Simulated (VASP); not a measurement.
# SmSc2As3 (P6/mmm) in VASP: notebook, part 2 of 2

VASP 6.6.1.

**4. Relaxation of cell and atoms, PBE**

File INCAR:

```
PREC     = Accurate       # precision mode
ENCUT    = 500            # plane-wave cutoff, eV
EDIFF    = 1E-7           # SCF threshold, eV
ISMEAR   = 0              # smearing method
SIGMA    = 0.1            # smearing width, eV
LREAL    = F              # projectors in reciprocal space
LASPH    = T              # aspherical terms in the spheres
NELM     = 200            # most SCF steps
ALGO     = Normal         # electronic algorithm
ISIF     = 3              # what is computed and relaxed
LWAVE    = F              # write WAVECAR
LCHARG   = F              # write CHGCAR
GGA      = PE             # functional
IBRION   = 2              # ionic algorithm
NSW      = 90             # ionic steps
EDIFFG   = -0.04          # ionic threshold
GGA_COMPAT= F            
NELMIN   = 4            
LMAXMIX  = 6              # l up to which the mixer works
```

File KPOINTS:

```
Automatic mesh
0
Gamma
  6 6 2
```

File POSCAR:

```
SmSc2As3
1.0
    4.1256181500      0.0000000000      0.0000000000
   -2.0628090700      3.5728901200      0.0000000000
    0.0000000000      0.0000000000     10.2992139500
Sm Sc As
1 2 3
Direct
    0.0000000000      0.0000000000      0.5000000000
    0.0000000000      0.0000000000      0.8123651000
    0.0000000000      0.0000000000      0.1876349000
    0.3333333300      0.6666666700      0.5000000000
    0.6666666700      0.3333333300      0.5000000000
    0.0000000000      0.0000000000      0.0000000000
```

Command:

```
$ cat potpaw_PBE.64/Sm_3/POTCAR potpaw_PBE.64/Sc_sv/POTCAR potpaw_PBE.64/As/POTCAR > POTCAR
$ mpirun -np 1 vasp_std > vasp.out
```

Wall time 14 min (1 thread of Intel Xeon 6975P-C (Granite Rapids), shared host); peak memory 0.3 GiB.

It converged, with:

- Free energy: -27.4789 eV
- Relaxed volume: 40.84 Å³/atom
- Relaxed cell: a = 5.058 Å, b = 5.058 Å, c = 11.062 Å, α = 90.00°, β = 90.00°, γ = 120.00°
- Space group after relaxing (to 0.1 Å): P6/mmm (No. 191)
- Energy gained by relaxing: 2132.5 meV/atom
- Ionic steps: 10
- Pressure after relaxing: 0.0 GPa
- Largest force after relaxing: 0.016 eV/Å
- Band gap on the k mesh: zero (bands 24 and 25 overlap by 0.30 eV)

Forces in eV/Å, atoms in the order of the input:
```
Sm   0.000  0.000  0.000
Sc   0.000  0.000 -0.016
Sc   0.000  0.000  0.016
As   0.000  0.000  0.000
As   0.000  0.000  0.000
As   0.000  0.000  0.000
```

Step by step:
```
step  energy change (eV)  largest force (eV/Å)  pressure (GPa)  volume (Å³)
   1              0.0000               14.0395           53.14       151.81
   2             -6.2218                0.5211           -4.45       420.50
   3            -11.3872                1.7810           -0.18       246.55
   4            -11.4445                1.7629            0.43       241.65
   5            -11.4980                1.6603            2.08       230.79
   6            -12.7531                0.5466           -0.99       252.12
   7            -12.7599                0.3880           -1.07       253.62
   8            -12.7903                0.2286            0.13       244.72
   9            -12.7926                0.0887           -0.14       246.54
  10            -12.7951                0.0161           -0.02       245.06
```

Final structure:
```yaml
crystal:
  lattice:
    - [5.05765, 0.00000, 0.00000]
    - [-2.52883, 4.38006, 0.00000]
    - [0.00000, 0.00000, 11.06236]
  atoms:
    - { symbol: Sm, position: [0.00000, 0.00000, 0.50000] }
    - { symbol: Sc, position: [0.00000, 0.00000, 0.78119] }
    - { symbol: Sc, position: [0.00000, 0.00000, 0.21881] }
    - { symbol: As, position: [0.33333, 0.66667, 0.50000] }
    - { symbol: As, position: [0.66667, 0.33333, 0.50000] }
    - { symbol: As, position: [0.00000, 0.00000, 0.00000] }
```

Levels at points of the mesh, in eV from the Fermi level:
| k point | band 20 | band 21 | band 22 | band 23 | band 24 | band 25 | band 26 | band 27 | band 28 |
| --- | --- | --- | --- | --- | --- | --- | --- | --- | --- |
| (0.00, 0.00, 0.00) | -1.55 | -1.00 | -1.00 | -0.31 | -0.01 | 0.14 | 0.14 | 0.50 | 0.50 |
| (0.50, 0.00, 0.00) | -1.84 | -1.23 | -1.15 | -0.65 | -0.27 | -0.06 | 0.09 | 0.55 | 0.59 |
| (0.00, 0.00, 0.50) | -1.04 | -1.04 | -0.82 | -0.21 | 0.12 | 0.41 | 0.41 | 0.47 | 0.47 |
| (0.50, 0.00, 0.50) | -1.85 | -1.34 | -1.21 | -0.27 | 0.02 | 0.35 | 0.37 | 0.43 | 0.50 |

Caveat: the volume moved by over 15 % at a fixed basis, so the end points are rough; the highest band is partly filled, so the run has too few bands; spin-orbit coupling is left out, which moves the levels of the heavy elements; the 4f electrons are frozen in the core, so they carry no moment and show no levels. Spin polarisation is off, so any magnetic state and its effect on volume and gap are missing.

**5. Single point, PBE**

This run uses another cell than the first one, of 41.09 Å³/atom.

File INCAR:

```
SYSTEM = SmSc2As3
ALGO = Normal ; EDIFF = 1E-6
ENCUT = 500 ; GGA = PE
GGA_COMPAT = .FALSE. ; ISIF = 2
ISMEAR = 0 ; LASPH = .TRUE.
LCHARG = .TRUE. ; LELF = .TRUE.
LMAXMIX = 6 ; LREAL = .FALSE.
LVHAR = .TRUE. ; LWAVE = .FALSE.
NBANDS = 33 ; NELM = 200
PREC = Accurate ; SIGMA = 0.1
```

File KPOINTS:

```
k-points
0
G
  12 12 4
  0 0 0
```

File POSCAR:

```
SmSc2As3
1.0
    5.0335294658      0.0000000000      0.0000000000
   -2.5167647329      4.3591643881      0.0000000000
    0.0000000000      0.0000000000     11.2372602351
Sm Sc As
1 2 3
Direct
    0.0000000000      0.0000000000      0.5000000000
    0.0000000000      0.0000000000      0.7842053595
    0.0000000000      0.0000000000      0.2157946405
    0.3333333333      0.6666666667      0.5000000000
    0.6666666667      0.3333333333      0.5000000000
    0.0000000000      0.0000000000      0.0000000000
```

Command:

```
$ cat potpaw_PBE.64/Sm_3/POTCAR potpaw_PBE.64/Sc_sv/POTCAR potpaw_PBE.64/As/POTCAR > POTCAR
$ mpirun -np 1 vasp_std > vasp.out
```

It took 7.4 min on 1 thread of Intel Xeon 6975P-C (Granite Rapids), shared host; peak memory 0.64 GiB.

It converged, with:

```yaml
Free_energy: -27.5399 eV
Pressure: 0.1 GPa
Largest_force: 0.016 eV/Å
Band_gap_on_the_k_mesh: zero (bands 24 and 25 overlap by 0.30 eV)
```

Forces in eV/Å, atoms in the order of the input:
```
Sm   0.000  0.000  0.000
Sc   0.000  0.000 -0.016
Sc   0.000  0.000  0.016
As   0.000  0.000  0.000
As   0.000  0.000  0.000
As   0.000  0.000  0.000
```

Levels at points of the mesh, in eV from the Fermi level:
```tsv
k point	band 20	band 21	band 22	band 23	band 24	band 25	band 26	band 27	band 28	band 29
(0.00, 0.00, 0.00)	-1.55	-0.95	-0.95	-0.27	-0.11	0.24	0.24	0.47	0.47	0.48
(0.50, 0.00, 0.00)	-1.82	-1.16	-1.11	-0.58	-0.22	0.05	0.07	0.51	0.54	0.58
(0.00, 0.00, 0.50)	-0.99	-0.99	-0.85	-0.30	0.14	0.44	0.44	0.45	0.45	0.51
(0.50, 0.00, 0.50)	-1.82	-1.28	-1.15	-0.22	-0.01	0.35	0.37	0.42	0.58	0.61
```

Caveat: spin-orbit coupling is left out, which moves the levels of the heavy elements; the 4f electrons are frozen in the core, so they carry no moment and show no levels.

**6. Single point, PBE, collinear spin**

This run uses another cell than the first one, of 40.78 Å³/atom.

File INCAR:

```
SYSTEM = SmSc2As3
PREC = Accurate
ENCUT = 500
EDIFF = 1E-6
ISMEAR = 0
SIGMA = 0.1
LREAL = .False.
LASPH = .True.
NELM = 200
ALGO = Normal
ISIF = 2
LWAVE = .False.
LCHARG = .True.
ISPIN = 2
MAGMOM = 0 1 1 0 0 0
LORBIT = 11
LMAXMIX = 6
GGA = PE
LELF = .True.
LVHAR = .True.
NBANDS = 37
GGA_COMPAT = .False.
```

File KPOINTS:

```
Automatic mesh
0
Gamma
  6 6 2
  0 0 0
```

File POSCAR:

```
SmSc2As3
1.0
    5.0477527624      0.0000000000      0.0000000000
   -2.5238763812      4.3714821243      0.0000000000
    0.0000000000      0.0000000000     11.0879812661
Sm Sc As
1 2 3
Direct
    0.0000000000      0.0000000000      0.5000000000
    0.0000000000      0.0000000000      0.7819036187
    0.0000000000      0.0000000000      0.2180963813
    0.3333333333      0.6666666667      0.5000000000
    0.6666666667      0.3333333333      0.5000000000
    0.0000000000      0.0000000000      0.0000000000
```

Potentials or basis: VASP PAW PBE potentials, release 64 (Sm_3, Sc_sv, As), 4f in core.

Command:

```
$ cat potpaw_PBE.64/Sm_3/POTCAR potpaw_PBE.64/Sc_sv/POTCAR potpaw_PBE.64/As/POTCAR > POTCAR
$ mpirun -np 1 vasp_std > vasp.out
```

It took 3.4 min on 1 thread of Intel Xeon 6975P-C (Granite Rapids), shared host; peak memory 0.57 GiB.

The run converged. Its results:

- Free energy: -27.5081 eV
- Pressure: 0.2 GPa
- Largest force: 0.023 eV/Å
- Net moment: 0.62 μB per cell
- Site moments: Sm +0.05; Sc +0.18; As -0.01 μB
- Valence electrons inside the program's atomic spheres: Sm 9.29; Sc 9.32; As 2.70, 2.82 (each value once)

Forces on the atoms (eV/Å):
```
Sm   0.000  0.000  0.000
Sc   0.000  0.000 -0.023
Sc   0.000  0.000  0.023
As   0.000  0.000  0.000
As   0.000  0.000  0.000
As   0.000  0.000  0.000
```

Levels at points of the mesh, in eV from the Fermi level:
Spin up:
```csv
k point,band 21,band 22,band 23,band 24,band 25,band 26,band 27,band 28
"(0.00, 0.00, 0.00)",-0.99,-0.99,-0.40,-0.13,0.12,0.12,0.44,0.44
"(0.50, 0.00, 0.00)",-1.24,-1.14,-0.71,-0.28,-0.09,0.00,0.48,0.52
"(0.00, 0.00, 0.50)",-1.03,-0.91,-0.32,0.05,0.38,0.38,0.41,0.41
"(0.50, 0.00, 0.50)",-1.36,-1.19,-0.28,-0.06,0.29,0.32,0.42,0.42
```
Spin down:
| k point | band 20 | band 21 | band 22 | band 23 | band 24 | band 25 | band 26 | band 27 | band 28 | band 29 |
| --- | --- | --- | --- | --- | --- | --- | --- | --- | --- | --- |
| (0.00, 0.00, 0.00) | -1.46 | -0.96 | -0.96 | -0.18 | 0.10 | 0.24 | 0.24 | 0.61 | 0.61 | 0.63 |
| (0.50, 0.00, 0.00) | -1.82 | -1.21 | -1.12 | -0.56 | -0.27 | 0.03 | 0.21 | 0.64 | 0.68 | 0.68 |
| (0.00, 0.00, 0.50) | -1.00 | -1.00 | -0.72 | -0.11 | 0.22 | 0.49 | 0.49 | 0.58 | 0.58 | 0.66 |
| (0.50, 0.00, 0.50) | -1.82 | -1.32 | -1.17 | -0.27 | 0.11 | 0.44 | 0.45 | 0.50 | 0.58 | 0.72 |

Caveat: the magnetic or orbital state may not be the lowest; spin-orbit coupling is left out, which moves the levels of the heavy elements; the 4f electrons are frozen in the core, so they carry no moment and show no levels.

**7. The runs side by side**

```tsv
task	spin	cell	k mesh	gap on the mesh (eV)	pressure (GPa)	largest force (eV/Å)
single point	off	a = 4.126, b = 4.126, c = 10.299 Å, angles 90.0, 90.0, 120.0°, 6 atoms, atomic positions A	6 × 6 × 2	none	53.1	14.04
single point	off	a = 5.048, b = 5.048, c = 11.088 Å, angles 90.0, 90.0, 120.0°, 6 atoms, atomic positions B	6 × 6 × 2	none	0.1	0.04
relaxation of cell and atoms	off	relaxed from a = 4.126, b = 4.126, c = 10.299 Å, angles 90.0, 90.0, 120.0°, 6 atoms, atomic positions A	6 × 6 × 2	none	0.0	0.02
single point	off	a = 5.034, b = 5.034, c = 11.237 Å, angles 90.0, 90.0, 120.0°, 6 atoms, atomic positions C	12 × 12 × 4	none	0.1	0.02
single point	collinear	a = 5.048, b = 5.048, c = 11.088 Å, angles 90.0, 90.0, 120.0°, 6 atoms, atomic positions B	6 × 6 × 2	none	0.2	0.02
```

Alike in all rows: level PBE; potentials or basis VASP PAW PBE potentials, release 64 (Sm_3, Sc_sv, As), 4f in core; cutoff (eV) 500; smearing gaussian 0.1 eV.

Caveats: spin-orbit coupling is left out, which moves the levels of the heavy elements; the 4f electrons are frozen in the core, so they carry no moment and show no levels; the stress differs along the axes, from 50 to 60 GPa (at least some runs); forces of over 1 eV/Å act on the atoms, so gaps and moduli don't describe the material at rest (at least some runs); the volume moved by over 15 % at a fixed basis, so the end points are rough (at least some runs); the highest band is partly filled, so the run has too few bands (at least some runs); the magnetic or orbital state may not be the lowest (at least some runs).

Absolute energies hang on the potentials; compare differences alone.
